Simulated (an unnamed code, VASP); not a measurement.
# Cross-check of SnS2 (1T SnS2 monolayer) between VASP and the unnamed code, part 2 of 2

Wanted: the spread between two codes on one cell, functional and k mesh. Of the first pair: The structure shown is the end of the unnamed-code relaxation below.

VASP 6.6.1 and the unnamed code.

So far. Step 4 (Side by side): The largest component of a force difference here is 6 meV/Å. A gap on the mesh is an upper bound, since the band edges may lie between its points. Where the cell holds vacuum, a pressure given here is an average over it and none of the material.

## (6) VASP: single point, PBE, start cell, pair 2

Level of this step: PBE; plane waves and PAW (Sn_d, S) (VASP).

The same cell, functional, mesh and smearing now go to VASP, with its own data sets.

INCAR reads:

```
SYSTEM = SnS2
PREC = Accurate
ENCUT = 400
EDIFF = 1E-06
NELM = 120
ISMEAR = -1
SIGMA = 0.05
LREAL = .FALSE.
ALGO = Normal
GGA = PE
NBANDS = 19
LORBIT = 11
LWAVE = .FALSE.
LCHARG = .FALSE.
ISIF = 2
LASPH = .TRUE.
GGA_COMPAT = .FALSE.
EFERMI = MIDGAP
```

POSCAR reads:

```
SnS2
1.0
    3.3476800000      0.0000000000      0.0000000000
   -1.6738400000      2.8991760000      0.0000000000
    0.0000000000      0.0000000000     15.8200000000
Sn S
1 2
Direct
    0.0000000000      0.0000000000      0.5000000000
    0.3333333333      0.6666666667      0.5889949431
    0.6666666667      0.3333333333      0.4110050569
```

KPOINTS reads:

```
Automatic mesh
0
Gamma
6 6 1
0 0 0
```

The projector-augmented-wave data sets are Sn_d and S (PBE family, release 64).

The run is started by

```sh
$ mpirun -np 1 vasp_std
```

Numbers of over 12 decimals in the logs are rounded to 6 here.

The log of the run:

```text
[... set-up lines as in an earlier step ...]
 entering main loop
       N       E                     dE             d eps       ncg     rms          rms(c)
DAV:   1     0.211465215002E+03    0.21147E+03   -0.10994E+04   274   0.107E+03
DAV:   2     0.116247932162E+02   -0.19984E+03   -0.19406E+03   339   0.280E+02
DAV:   3    -0.117288433712E+02   -0.23354E+02   -0.23161E+02   342   0.116E+02
DAV:   4    -0.124947650487E+02   -0.76592E+00   -0.76534E+00   366   0.236E+01
[...]
DAV:  19    -0.118862030439E+02   -0.42597E-05   -0.14855E-07   264   0.270E-03    0.198E-03
DAV:  20    -0.118862043466E+02   -0.13027E-05   -0.41307E-08   269   0.110E-03    0.551E-04
DAV:  21    -0.118862045977E+02   -0.25109E-06   -0.83776E-09   245   0.594E-04
   1 F= -.11886205E+02 E0= -.11886205E+02  d E =-.261666E-08
```

Hardware: 1 MPI rank of Intel Xeon Platinum 8375C at 2.90GHz (Ice Lake), shared host.

OUTCAR, selected parts (step 6):

```text
  Total       12.4518731     12.4518737      8.8920258      0.0000000      0.0000000     -0.0000000
  in kB      129.9332404    129.9332472     92.7868213      0.0000000      0.0000000     -0.0000000
  external PRESSURE =     117.5511030 kB  Pullay stress =       0.0000000 kB

 POSITION                                       TOTAL-FORCE (eV/Angst)
 -----------------------------------------------------------------------------------
      0.00000      0.00000      7.91000         0.000000      0.000000      0.000000
     -0.00000      1.93278      9.31790         0.000000      0.000000      3.169399
      1.67384      0.96639      6.50210        -0.000000     -0.000000     -3.169399
 -----------------------------------------------------------------------------------
    total drift:                                0.000000      0.000000      0.000000

  FREE ENERGIE OF THE ION-ELECTRON SYSTEM (eV)
  ---------------------------------------------------
  free  energy   TOTEN  =       -11.8862045977 eV

  energy  without entropy=      -11.8862045951  energy(sigma->0) =      -11.88620460

[... 3 further parts left out ...]
[key lines of the parts left out:]
E-fermi :  -0.4213
```

## (7) Side by side

What differs besides the data sets and the points named for the pairs above, as far as they apply: the cutoff is 420 eV in the unnamed code and 400 eV in VASP. Total energies have different zeros and are not compared.

Forces (eV/Å; atoms numbered as in POSCAR):

| atom | unnamed code x, y, z | VASP x, y, z |
| --- | --- | --- |
| Sn1 | 0.000, 0.000, 0.000 | 0.000, 0.000, 0.000 |
| S2 | 0.000, 0.000, 3.189 | 0.000, 0.000, 3.169 |
| S3 | 0.000, 0.000, -3.189 | 0.000, 0.000, -3.169 |

The forces differ by 9.1 meV/Å r.m.s., which is 0.6 % of the r.m.s. force of 1.494 eV/Å (both taken over all components). Where the cell holds vacuum, a pressure given here is an average over it and none of the material.

## (8) the unnamed code: relaxation, PBE

This run makes the geometry at which the two programs are then compared.

The structure compared here is the end of the unnamed-code relaxation.

This is the run of step 5 again, met here at its other cell.

## (9) VASP: single point, PBE, cell relaxed in part, pair 3

The same cell, functional, mesh and smearing now go to VASP, with its own data sets.

INCAR: that of step 6 with these lines changed.

```diff
@@ -2,3 +2,3 @@
 PREC = Accurate
-ENCUT = 400
+ENCUT = 500
 EDIFF = 1E-06
```

POSCAR reads:

```
SnS2
1.0
    3.7016189926      0.0000000000      0.0000000000
   -1.8508094963      3.2056960827      0.0000000000
    0.0000000000      0.0000000000     15.8200000000
Sn S
1 2
Direct
    0.0000000000      0.0000000000      0.5000000000
    0.3333333333      0.6666666667      0.5934739735
    0.6666666667      0.3333333333      0.4065260265
```

KPOINTS is that of step 6.

The run is started by

```sh
$ mpirun -np 1 vasp_std
```

The log of the run:

```text
[... set-up lines as in an earlier step ...]
 entering main loop
       N       E                     dE             d eps       ncg     rms          rms(c)
DAV:   1     0.200881957904E+03    0.20088E+03   -0.11440E+04   274   0.118E+03
DAV:   2     0.908809715977E+01   -0.19179E+03   -0.18754E+03   336   0.263E+02
DAV:   3    -0.128812119564E+02   -0.21969E+02   -0.21863E+02   318   0.106E+02
DAV:   4    -0.137074356093E+02   -0.82622E+00   -0.82433E+00   350   0.237E+01
[...]
DAV:  18    -0.132085319843E+02   -0.23448E-05   -0.38315E-08   262   0.124E-03    0.184E-03
DAV:  19    -0.132085342947E+02   -0.23104E-05   -0.42692E-08   247   0.102E-03    0.592E-04
DAV:  20    -0.132085349768E+02   -0.68210E-06   -0.10975E-08   245   0.567E-04
   1 F= -.13208535E+02 E0= -.13208535E+02  d E =-.636756E-07
```

Parts of OUTCAR (step 9):

```text
  Total       -0.0433250     -0.0433250     -0.0698754      0.0000000     -0.0000000      0.0000000
  in kB       -0.3697670     -0.3697670     -0.5963682      0.0000000     -0.0000000      0.0000000
  external PRESSURE =      -0.4453008 kB  Pullay stress =       0.0000000 kB

 POSITION                                       TOTAL-FORCE (eV/Angst)
 -----------------------------------------------------------------------------------
      0.00000      0.00000      7.91000         0.000000      0.000000     -0.000000
     -0.00000      2.13713      9.38876        -0.000000      0.000000     -0.015136
      1.85081      1.06857      6.43124        -0.000000     -0.000000      0.015136
 -----------------------------------------------------------------------------------
    total drift:                                0.000000      0.000000      0.000000

  FREE ENERGIE OF THE ION-ELECTRON SYSTEM (eV)
  ---------------------------------------------------
  free  energy   TOTEN  =       -13.2085349768 eV

  energy  without entropy=      -13.2085349131  energy(sigma->0) =      -13.20853494

[... 2 parts as in an earlier step ...]

[... 1 further part left out ...]
[key lines of the parts left out:]
E-fermi :  -1.9132
```

## (10) Side by side

Both answers:

| quantity | unnamed code | VASP | difference |
| --- | --- | --- | --- |
| pressure (GPa) | 0.00 | -0.04 | +0.04 |
| gap on the k mesh (eV) | 1.571 | 1.570 | +0.001 |

The largest component of a force difference here is 6 meV/Å. A gap on the mesh is an upper bound, since the band edges may lie between its points. Where the cell holds vacuum, a pressure given here is an average over it and none of the material.

## (11) Outcome

| Item | Value |
| --- | --- |
| difference in gap on the k mesh (single point, PBE, cell relaxed in part, pair 1) | 9.6e-4 eV |
| r.m.s. force difference (single point, PBE, start cell, pair 2) | 0.61 % of the r.m.s. force |
| difference in gap on the k mesh (single point, PBE, cell relaxed in part, pair 3) | 8.2e-4 eV |

In words: The r.m.s. force difference is 0.61 % of the r.m.s. force (single point, PBE, start cell, pair 2), within the 3 % picked in this series as the mark of a large difference. Pairs 1 and 3 hold one cell, so they aren't independent. Such differences can come from data sets, numerical settings and the points named under the comparisons, not from the functional's error against experiment.

[Lines on the potential files, build, host, timing and source positions are cut from VASP's logs without a mark.]

[Logs are printed without paths, hosts, clocks, repeated set-up lines and the standing remarks that a program may print on its own settings, such as how far it seeks lower states.]

[Hosts, paths, dates, database ids (printed as entryN), source tags and the programs' standing remarks are cut or masked in the printed files.]

[VASP runs that did not converge can be left out without a line of their own.]
